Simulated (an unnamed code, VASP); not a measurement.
**GaAs in two plane-wave programs**

Aim: how closely do two programs agree when they are given the same cell, functional and k mesh? The cell is taken from a series of runs on this material, whose earlier steps may have relaxed, scaled, displaced or heated it; both programs get it as it stands.

Method: plane waves, with VASP 6.6.1 beside it; r2SCAN, in the unnamed code.

### Step 1. The starting structure

It takes space group F-43m (No. 216, cubic). The conventional cell has a = 5.659 Å, b = 5.659 Å, c = 5.659 Å, α = 90.00°, β = 90.00°, γ = 90.00°. Nearest to As lie 4 Ga at 2.45 Å. Nearest to Ga lie 4 As at 2.45 Å. Farther neighbours are not listed. That group holds within 0.01 Å; judged at 0.001 Å it is R3m (No. 160).

### Step 2. VASP: relaxation of cell and atoms, r2SCAN, pair 1

The relaxed volume is the usual yardstick between codes: in a stiff, nearly cubic crystal its relative difference is about their pressure difference at one cell divided by the bulk modulus.

Lines of VASP's logs that name or quote its potential files are left out.

File INCAR:

```
SYSTEM = GaAs
PREC = Accurate
ENCUT = 550
EDIFF = 1E-07
NELM = 120
ISMEAR = -1
SIGMA = 0.02
LREAL = .FALSE.
ALGO = Normal
METAGGA = R2SCAN
LASPH = .TRUE.
NBANDS = 15
LORBIT = 11
LWAVE = .FALSE.
LCHARG = .FALSE.
ISIF = 3
IBRION = 2
NSW = 80
EDIFFG = -0.005
GGA_COMPAT = .FALSE.
NELMIN = 4
EFERMI = MIDGAP
LMIXTAU = .TRUE.
KPAR = 2
```

File POSCAR:

```
GaAs
1.0
    2.0000000000      1.1547005400      3.2700000000
   -2.0000000000      1.1547005400      3.2700000000
    0.0000000000     -2.3094010800      3.2700000000
As Ga
1 1
Direct
    0.7500000000      0.7500000000      0.7500000000
    0.0000000000      0.0000000000      0.0000000000
```

File KPOINTS:

```
Automatic mesh
0
Gamma
9 9 9
0 0 0
```

The projector-augmented-wave data sets are As and Ga_d (PBE family, release 64).

On the command line:

```
$ mpirun -np 2 vasp_std
```

Numbers of over 12 decimals in the logs are rounded to 6 here.

What it wrote:

```text
[banner, memory and clock lines left out]
running    2 mpi-ranks, on    1 nodes
 distrk:  each k-point on    1 cores,    2 groups
 distr:  one band on    1 cores,    1 groups

 POSCAR found type information on POSCAR AsGa
 POSCAR found :  2 types and       2 ions
|                                                                             |
|               ----> ADVICE to this user running VASP <----                  |
|                                                                             |
|     You enforced a specific xc type in the INCAR file but a different       |
|     [... a line on the potential file left out ...]
|     I HOPE YOU KNOW WHAT YOU ARE DOING!                                     |
|                                                                             |

 LDA part: xc-table for (None), standard interpolation
 POSCAR, INCAR and KPOINTS ok, starting setup
 FFT: planning ... GRIDC
 FFT: planning ... GRID_SOFT
 FFT: planning ... GRID
 WAVECAR not read
 entering main loop
       N       E                     dE             d eps       ncg     rms          rms(c)
DAV:   1     0.650002435404E+02    0.65000E+02   -0.95329E+03  2606   0.175E+03
DAV:   2    -0.222103151747E+02   -0.87211E+02   -0.83234E+02  2830   0.332E+02
DAV:   3    -0.290284634396E+02   -0.68181E+01   -0.67905E+01  3089   0.727E+01
DAV:   4    -0.291339297563E+02   -0.10547E+00   -0.10545E+00  3047   0.101E+01
DAV:   5    -0.291355132317E+02   -0.15835E-02   -0.15834E-02  3279   0.109E+00    0.317E+00
DAV:   6    -0.270089192306E+02    0.21266E+01   -0.57091E-01  2963   0.151E+01    0.194E+00
DAV:   7    -0.271093639452E+02   -0.10044E+00   -0.30167E-01  2788   0.675E+00    0.878E-01
DAV:   8    -0.270266952131E+02    0.82669E-01   -0.13656E-01  2585   0.459E+00    0.353E-01
DAV:   9    -0.269611304477E+02    0.65565E-01   -0.23494E-01  2550   0.419E+00    0.227E-01
DAV:  10    -0.269623285151E+02   -0.11981E-02   -0.80057E-02  2550   0.247E+00    0.718E-02
DAV:  11    -0.270527678575E+02   -0.90439E-01   -0.46473E-02  2550   0.176E+00    0.598E-02
DAV:  12    -0.270506548582E+02    0.21130E-02   -0.11010E-03  3439   0.316E-01    0.281E-02
DAV:  13    -0.270543789998E+02   -0.37241E-02   -0.11178E-03  2662   0.344E-01    0.143E-02
DAV:  14    -0.270548184655E+02   -0.43947E-03   -0.33822E-04  2956   0.212E-01    0.633E-03
DAV:  15    -0.270549009897E+02   -0.82524E-04   -0.72050E-05  2788   0.102E-01    0.642E-03
DAV:  16    -0.270549174594E+02   -0.16470E-04   -0.27068E-06  3439   0.174E-02    0.375E-03
DAV:  17    -0.270549215033E+02   -0.40439E-05   -0.45235E-07  2942   0.757E-03    0.159E-03
DAV:  18    -0.270549262593E+02   -0.47560E-05   -0.16567E-06  2725   0.149E-02    0.518E-04
DAV:  19    -0.270549262371E+02    0.22264E-07   -0.46996E-08  2353   0.249E-03
   1 F= -.27054926E+02 E0= -.27054926E+02  d E =-.270549E+02
 curvature:   0.00 expect dE= 0.000E+00 dE for cont linesearch  0.000E+00
 trial: gam= 0.00000 g(F)=  0.985E-05 g(S)=  0.924E-03 ort = 0.000E+00 (trialstep = 0.100E+01)
 search vector abs. value=  0.934E-03
 bond charge predicted
       N       E                     dE             d eps       ncg     rms          rms(c)
DAV:   1    -0.270643332367E+02   -0.94070E-02   -0.11768E-01  3208   0.656E+00    0.562E-01
DAV:   2    -0.270571271089E+02    0.72061E-02   -0.11940E-02  3173   0.235E+00    0.267E-01
DAV:   3    -0.270551114469E+02    0.20157E-02   -0.23782E-03  3208   0.100E+00    0.563E-02
DAV:   4    -0.270548890120E+02    0.22243E-03   -0.10123E-03  2593   0.428E-01    0.166E-02
DAV:   5    -0.270550956985E+02   -0.20669E-03   -0.95677E-05  2683   0.112E-01    0.164E-02
DAV:   6    -0.270550962614E+02   -0.56290E-06   -0.18972E-06  3439   0.132E-02    0.168E-02
DAV:   7    -0.270550897397E+02    0.65217E-05   -0.24587E-05  2620   0.481E-02    0.519E-03
DAV:   8    -0.270551062807E+02   -0.16541E-04   -0.11549E-05  2677   0.375E-02    0.549E-03
DAV:   9    -0.270551065191E+02   -0.23844E-06   -0.58070E-07  3089   0.556E-03    0.594E-03
DAV:  10    -0.270551067490E+02   -0.22988E-06   -0.12028E-06  2704   0.715E-03    0.907E-04
DAV:  11    -0.270551076370E+02   -0.88801E-06   -0.22275E-07  2781   0.394E-03    0.221E-03
DAV:  12    -0.270551077296E+02   -0.92604E-07   -0.10899E-07  1968   0.328E-03
   2 F= -.27055108E+02 E0= -.27055108E+02  d E =-.181493E-03
 trial-energy change:   -0.000181  1 .order   -0.000246   -0.000934    0.000442
 step:   0.6121(harm=  0.6786)  dis= 0.00030  next Energy=   -27.055197 (dE=-0.271E-03)
 bond charge predicted
       N       E                     dE             d eps       ncg     rms          rms(c)
DAV:   1    -0.270565585633E+02   -0.14509E-02   -0.17521E-02  3222   0.250E+00    0.219E-01
DAV:   2    -0.270554984022E+02    0.10602E-02   -0.18278E-03  3187   0.953E-01    0.103E-01
DAV:   3    -0.270552118455E+02    0.28656E-03   -0.34413E-04  3201   0.383E-01    0.225E-02
DAV:   4    -0.270551780583E+02    0.33787E-04   -0.14851E-04  2599   0.160E-01    0.642E-03
DAV:   5    -0.270552047486E+02   -0.26690E-04   -0.13083E-05  2711   0.408E-02    0.618E-03
DAV:   6    -0.270552049262E+02   -0.17762E-06   -0.25087E-07  3383   0.472E-03    0.622E-03
DAV:   7    -0.270552042440E+02    0.68225E-06   -0.73564E-07  2676   0.862E-03    0.375E-03
DAV:   8    -0.270552018588E+02    0.23852E-05   -0.17171E-06  2827   0.111E-02    0.321E-03
DAV:   9    -0.270552018986E+02   -0.39845E-07   -0.22561E-07  3079   0.365E-03
   3 F= -.27055202E+02 E0= -.27055202E+02  d E =-.275662E-03
 curvature:  -0.32 expect dE=-0.102E-05 dE for cont linesearch -0.347E-07
 trial: gam= 0.01407 g(F)=  0.787E-06 g(S)=  0.236E-05 ort =-0.999E-05 (trialstep = 0.922E+00)
 search vector abs. value=  0.305E-05
 reached required accuracy - stopping structural energy minimisation
```

Parts of OUTCAR (step 2):

```text
ion  position               nearest neighbor table
   1  0.750  0.750  0.750-   2 2.45   2 2.45   2 2.45   2 2.45
   2  0.000  0.000  0.000-   1 2.45   1 2.45   1 2.45   1 2.45

  LATTYP: Found a trigonal (rhomboedric) cell.
 ALAT       =     4.0032778241
 COS(alpha) =     0.5008184490

 Subroutine GETGRP returns: Found  6 space group operations
 (whereof  6 operations were pure point group operations)

The static configuration has the point symmetry C_3v.

 Found     85 irreducible k-points:

   k-points           NKPTS =     85   k-points in BZ     NKDIM =     85   number of bands    NBANDS=     15

   dimension x,y,z NGX =    32 NGY =   32 NGZ =   32
   dimension x,y,z NGXF=    64 NGYF=   64 NGZF=   64

   ENCUT  =  550.0 eV  40.42 Ry    6.36 a.u.   7.66  7.66  7.66*2*pi/ulx,y,z

   NELECT =      18.0000    total number of electrons

 k-points in reciprocal lattice and weights: Automatic mesh
   0.00000000  0.00000000  0.00000000       0.001
   0.11111111  0.00000000  0.00000000       0.008
   0.22222222  0.00000000  0.00000000       0.008
   0.33333333  0.00000000  0.00000000       0.008
   0.44444444  0.00000000  0.00000000       0.008
   0.11111111  0.11111111  0.00000000       0.008
   0.22222222  0.11111111  0.00000000       0.016
   0.33333333  0.11111111  0.00000000       0.016
   0.44444444  0.11111111  0.00000000       0.016
[...]
0.44444444  0.44444444  0.44444444       0.003
  -0.44444444  0.44444444  0.44444444       0.008

 average (electrostatic) potential at core
       1 -54.9837       2 -71.3193

 E-fermi :   4.0733

 k-point     1 :       0.0000    0.0000    0.0000
  band No.  band energies     occupation
    ...
      5     -11.5281      2.00000
      6      -9.5476      2.00000
      7       3.6029      2.00000
      8       3.6074      2.00000
      9       3.6074      2.00000
     10       4.5392      0.00000
     11       7.6419      0.00000
     12       7.6456      0.00000
     13       7.6456      0.00000
     14      11.8269      0.00000
    ...

 k-point     2 :       0.1111    0.0000    0.0000
  band No.  band energies     occupation
    ...
      5     -11.5283      2.00000
      6      -9.3966      2.00000
      7       1.9525      2.00000
      8       3.4088      2.00000
      9       3.4126      2.00000
     10       5.4827      0.00000
     11       7.9341      0.00000
     12       7.9371      0.00000
     13       8.0218      0.00000
     14      12.6003      0.00000
    ...

 k-point     3 :       0.2222    0.0000    0.0000
  band No.  band energies     occupation
    ...
      5     -11.5280      2.00000
      6      -8.9690      2.00000
      7      -0.0912      2.00000
      8       3.0101      2.00000
      9       3.0135      2.00000
     10       5.4780      0.00000
     11       8.4505      0.00000
     12       8.4523      0.00000
     13       9.5493      0.00000
     14      13.0755      0.00000
    ...

  Total        0.0015919      0.0015919     -0.0096273     -0.0000000     -0.0000000      0.0000000
  in kB        0.0560160      0.0560160     -0.3387684     -0.0000000     -0.0000000      0.0000000
  external PRESSURE =      -0.0755788 kB  Pullay stress =       0.0000000 kB

  energy-cutoff  :      550.00
  volume of cell :       45.53
      direct lattice vectors                 reciprocal lattice vectors
     2.003787615  1.156887320  3.273546048     0.249527443  0.144064736  0.101826377
    -2.003787615  1.156887320  3.273546048    -0.249527443  0.144064736  0.101826377
    -0.000000000 -2.313774641  3.273546048     0.000000000 -0.288129472  0.101826377

 POSITION                                       TOTAL-FORCE (eV/Angst)
 -----------------------------------------------------------------------------------
     -0.00000      0.00000      7.36578         0.000000     -0.000000     -0.002856
     -0.00000      0.00000      9.82034        -0.000000      0.000000      0.002856
 -----------------------------------------------------------------------------------
    total drift:                                0.000000     -0.000000      0.001121

  FREE ENERGIE OF THE ION-ELECTRON SYSTEM (eV)
  ---------------------------------------------------
  free  energy   TOTEN  =       -27.0552018986 eV

  energy  without entropy=      -27.0552018986  energy(sigma->0) =      -27.05520190

 reached required accuracy - stopping structural energy minimisation

 total charge
# of ion       s       p       d       tot
------------------------------------------
    1        1.204   1.633   0.032   2.869
    2        0.848   0.788   9.998  11.633
--------------------------------------------------
tot          2.052   2.421  10.029  14.502

[... 3 further parts left out ...]
```

The run keeps the 6 symmetry operations of its start, so it cannot find a distortion of lower symmetry.

### Step 3. The unnamed code: relaxation of cell and atoms, r2SCAN, pair 1

The unnamed code runs on its PAW soft_1 files.

The same cell, functional, mesh and smearing now go to the unnamed code.

File input.yaml:

```yaml
crystal:
  lattice:
    - [2.0, 1.15470054, 3.27]
    - [-2.0, 1.15470054, 3.27]
    - [0.0, -2.30940108, 3.27]
  atoms:
    - { symbol: As, position: [0.75, 0.75, 0.75] }
    - { symbol: Ga, position: [0.0, 0.0, 0.0] }
kpoints:
  mp_grid: { grid: [9, 9, 9] }
scf:
  occupations: { method: fermi_dirac, width: 0.02 }
hamiltonian:
  xc: r2scan
  pseudopotentials: { kind: paw, paw: { folder: soft_1 } }
basis:
  ecutwfc: 600
output:
  forces: true
  stress: true
relax:
  f_tol: 0.005
  max_steps: 70
  cell: { stress_tol: 0.02, p_target: 0 }
```

On the command line:

```
$ dft run input.yaml --threads 4 --pin off --max-ram 10240MiB --backend cpu --events-out ev --progress --plain --runs-dir out
```

What it wrote:

```text
Engine: dft, aarch64-unknown-linux-gnu
Pseudopotentials: kind: paw
Pseudopotential: As, paw, valence charge 15, recommended cutoff 500 eV (meta_gga), soft_1/As.paw
Pseudopotential: Ga, paw, valence charge 13, recommended cutoff 500 eV (meta_gga), soft_1/Ga.paw
Functional definition: r2SCAN
  parameter k0 = 0.174
  parameter k1 = 0.065
  parameter a1 = 4.9479
  exchange = r2scan_x(k0 = k0, k1 = k1, a1 = a1)
  correlation = r2scan_c
Crystal: 2 atoms, lattice volume = 45.310 Å³
Basis set: ecut = 600 eV, 1459 PW (Γ), exchange–correlation on 128×128×128 points (64 copies of the dense FFT grid, shifted against one another)
Bands: 18, of which v1, the nominal top of the filled ones, is band 14 counted from 1 (13 counted from 0)
Symmetry: 6 space group operations
Space group: R3m (ITA 160), of the structure as read, at distance tolerance 3.6e-5 Å
k-points: 85 of 729 (time reversal used)
Non-local potential: As, projectors of the file, l = 0: 2, l = 1: 2, l = 2: 3, l = 3: 1
Non-local potential: Ga, projectors of the file, l = 0: 2, l = 1: 2, l = 2: 3, l = 3: 1
PAW form: soft (Blöchl's): semilocal exchange-correlation on the pseudo side does not see the compensation charge
PAW frozen core: As, regenerated for the run's functional (the file was generated under x = pbe(κ = 0.804, μ = 0.219515), c = pbe(β = 0.066725))
PAW frozen core: Ga, regenerated for the run's functional (the file was generated under x = pbe(κ = 0.804, μ = 0.219515), c = pbe(β = 0.066725))
PAW one-centre angular grid: As, 590 points (default); XC on 160 Gauss nodes
PAW one-centre angular grid: Ga, 590 points (default); XC on 160 Gauss nodes
Initial density: superposition of atomic densities (chi_scale 0.1, normalization cell, long waves kept (reshape's long-wave potential 0.00 eV rms))
Initial wavefunctions: pseudopotential atomic-orbital guess
Functional: x = r2scan, c = r2scan; τ floored in thin density (d = 2e-4 eV/Å³)
iter 1 solved again at ethr=2.01e-3 eV; its pass at ethr=3.10e-3 eV (dr2=5.63e-1 eV) is discarded
SCF iter   1: F=—  HF=-8655.771519 eV  |F-HF|=—  |Δ(HF+E_count)|=         —  Δρ=4.91e-2  dr2=5.67e-1  dr2_τ=5.54e-3  ethr=2.01e-3  ⟨swp⟩=1.0  Hψ=9401  notcnv=0
preconditioner: auto → none  [insulator: Δε(μ)=0.814 eV  Ē_g=16.568 eV  σ=0.020 eV  W_gap=1.00  n_scr=14 (ndim 8)  ℏωp=23.4 eV  f_vac=0.001  D(μ)=0.00/eV (n_scr^D=0)  ε∞_Penn≈3.0]
SCF iter   2: F=—  HF=-8655.769091 eV  |F-HF|=—  |Δ(HF+E_count)|=   2.43e-3  Δρ=2.15e-2  dr2=1.07e-1  dr2_τ=6.51e-4  ethr=2.01e-3  ⟨swp⟩=3.2  Hψ=2662  notcnv=0
SCF iter   3: F=—  HF=-8655.784116 eV  |F-HF|=—  |Δ(HF+E_count)|=   1.50e-2  Δρ=7.25e-3  dr2=1.36e-2  dr2_τ=1.43e-4  ethr=3.81e-4  ⟨swp⟩=2.1  Hψ=2643  notcnv=0
SCF iter   4: F=—  HF=-8655.773433 eV  |F-HF|=—  |Δ(HF+E_count)|=   1.07e-2  Δρ=8.08e-4  dr2=1.14e-4  dr2_τ=4.02e-6  ethr=4.84e-5  ⟨swp⟩=3.0  Hψ=2822  notcnv=0
SCF iter   5: F=—  HF=-8655.773493 eV  |F-HF|=—  |Δ(HF+E_count)|=   6.03e-5  Δρ=3.14e-4  dr2=1.72e-5  dr2_τ=5.41e-7  ethr=4.06e-7  ⟨swp⟩=2.0  Hψ=2736  notcnv=0
SCF iter   6: F=—  HF=-8655.773504 eV  |F-HF|=—  |Δ(HF+E_count)|=   1.09e-5  Δρ=5.84e-5  dr2=6.49e-7  dr2_τ=1.14e-8  ethr=6.16e-8  ⟨swp⟩=2.0  Hψ=2720  notcnv=0
SCF iter   7: F=-8655.773505 eV  HF=-8655.773505 eV  |F-HF|=4.33e-9  |Δ(HF+E_count)|=   6.02e-7  Δρ=7.19e-6  dr2=1.31e-8  dr2_τ=4.94e-10  ethr=3.57e-10  ⟨swp⟩=4.8  Hψ=5522  notcnv=0
SCF 1 converged in 7 iterations: F = -8655.773505 eV  dr2 = 1.31e-8
  greatest PAW one-centre occupation: 0.999 electrons in one spin orbital (limit 2), on the As atom at site 0 (counted from 0), in its partial waves of l = 2
relax step   1: F+E_penalty+E_count = -8655.77350468 eV  Δ(F+E_penalty+E_count) = +0.000e0 eV  max|allowed force component| = 9.918e-3 eV/Å  Δτ_max = 0.0000 Å  P = +0.245 GPa  Ω = 45.310 Å³  (7 SCF iters, dr2 threshold 1.00e-7 eV, accepted)
[...]
relax step   2: F+E_penalty+E_count = -8655.77363128 eV  Δ(F+E_penalty+E_count) = -1.266e-4 eV  max|allowed force component| = 6.873e-3 eV/Å  Δτ_max = 0.0004 Å  P = +0.033 GPa  Ω = 45.442 Å³  energy of the carried Pulay correction = -6.872e-6 eV  (4 SCF iters, dr2 threshold 2.00e-7 eV, accepted)
[...]
relax step   3: F+E_penalty+E_count = -8655.77363481 eV  Δ(F+E_penalty+E_count) = -3.537e-6 eV  max|allowed force component| = 5.908e-5 eV/Å  Δτ_max = 0.0005 Å  P = -0.003 GPa  Ω = 45.465 Å³  energy of the carried Pulay correction = -8.054e-6 eV  (5 SCF iters, dr2 threshold 3.56e-9 eV, accepted)
[...]
relax step   4: F+E_penalty+E_count = -8655.77364069 eV  Δ(F+E_penalty+E_count) = -5.872e-6 eV  max|allowed force component| = 4.385e-5 eV/Å  Δτ_max = 0.0000 Å  P = -0.003 GPa  Ω = 45.465 Å³  stress off target by 1.10e-2 GPa  SCF on the basis re-selected at this cell (its energy is not comparable with the rows above)  (4 SCF iters)
basis re-selected at this cell: Δ(F+E_penalty+E_count) = -5.872e-6 eV, ΔP = +0.000 GPa vs the last step (what re-selecting the basis moved, of the pressure what is left beyond the Pulay correction that the steps carried, after the strain that the cell walked since its last selection, with what the two solves' SCF thresholds leave and, on support functions, any second-order correction that the steps lacked; it is no measure of the basis error at this ecutwfc). The dense FFT grid was sized anew with the basis: this SCF ran on 36×36×36 points, the steps before it on 32×32×32, so part of this shift can come from that change (see relax.cell in the input reference). [rest of the remark cut]
SCF converged after 4 iterations
Free energy (F): -8655.773641 eV
Harris-Foulkes:  -8655.773641 eV  (|F-HF|=9.09e-12)
Internal energy: -8655.773641 eV  (E = F + TS)
E sigma→0 (E₀):  -8655.773641 eV
Fermi energy:    8.086572 eV
--- Per-component energies (eV) ---
  E_band       = -340.522044
  E_kinetic    = 208.727108
  E_local      = -3670.255056  (includes V_loc(G=0)·N_el)
  E_nonlocal   = -483.971674
  E_hartree    = 2139.828582
  E_xc         = -123.537429
  E_vxc        = -135.903565  (∫ρ·V_xc dr)
  E_paw        = -4031.385568  (= ΣΔE_a)
  E_vpaw       = -545.901261  (= ΣTr[D̂ρ^β])
  E_aug_tail   = -0.000000  (compensation charges beyond the density's cutoff)
  E_vtau       = 7.125150  (kinetic-family band-sum trace: ∫τ·v_τ [+ j·A + Jᵃ·Aᵃ] dr)
  E_ewald      = -2693.069144
  E_core_change = -2.110460  (= ΣΔE_core)
  E_smearing   = -0.000000  (= −TS)
  E_closure    = 0.000000  (closes the sum)
  Σ components = -8655.773641   (vs F -8655.773641, Δ=0.00e0)
--- Forces (eV/Å), atoms counted from 1 ---
  atom   1  As     0.00000000    -0.00000000    -0.00004367
  atom   2  Ga    -0.00000000    -0.00000000     0.00004404
  max |Σ_I F_I| component: 3.71e-7 eV/Å
--- Stress (GPa, compression-positive) ---
        0.000723      -0.000000       0.000000
       -0.000000       0.000723      -0.000000
       -0.000000       0.000000      -0.011031
  P = ⅓ Tr σ = -0.0032 GPa (-0.032 kbar)
--- Relaxed structure (3 steps of the walk, 3 accepted, 1 SCFs on fresh bases) ---
  F+E_penalty+E_count = -8655.77364069 eV   max|allowed force component| = 4.385e-5 eV/Å   (the final SCF, on the basis selected at the relaxed cell)
  cell:  # Å, volume = 45.4646 Å³
    - [2.003019, 1.156444, 3.271239]
    - [-2.003019, 1.156444, 3.271239]
    - [0, -2.312887, 3.271239]
  atoms:
    - { symbol: As, position: [0.750005, 0.750005, 0.750005] }
    - { symbol: Ga, position: [-4.526404077949731e-6, -4.526404077949731e-6, -4.52640407794973e-6] }
```

Together with a second run for the bands and any earlier pass of the relaxation (not shown), it took 23 s on 4 threads of Arm Neoverse V2, shared host.

Reading the cycles: dr2 is the Hartree energy of the density residual (eV), the measure of convergence; HF is the Harris–Foulkes estimate of the energy, which meets the free energy F at convergence.

### Step 4. Comparison

Known differences besides the potentials themselves: VASP keeps PBE cores, the unnamed code makes them for the functional; the data sets hold 28 valence electrons in the unnamed code (on its PAW soft_1 files) and 18 in VASP; the cutoff is 600 eV in the unnamed code and 550 eV in VASP; the unnamed code adds a Pulay correction to the stress that steers its cell, VASP none. Total energies have different zeros and are not compared.

Compared:

```csv
quantity,unnamed code,VASP,difference
volume (Å³),45.46,45.53,-0.15 %
"edge a after relaxation, in the typed setting (Å)",4.006,4.009,-0.06 %
```

(Part 1 of 2 ends here.)

[Lines on the potential files, build, host, timing and source positions are cut from VASP's logs without a mark.]

[Logs are printed without paths, hosts, clocks, repeated set-up lines and the standing remarks that a program may print on its own settings, such as how far it seeks lower states.]

[Hosts, paths, dates, database ids (printed as entryN), source tags and the programs' standing remarks are cut or masked in the printed files.]

[VASP runs that did not converge can be left out without a line of their own.]
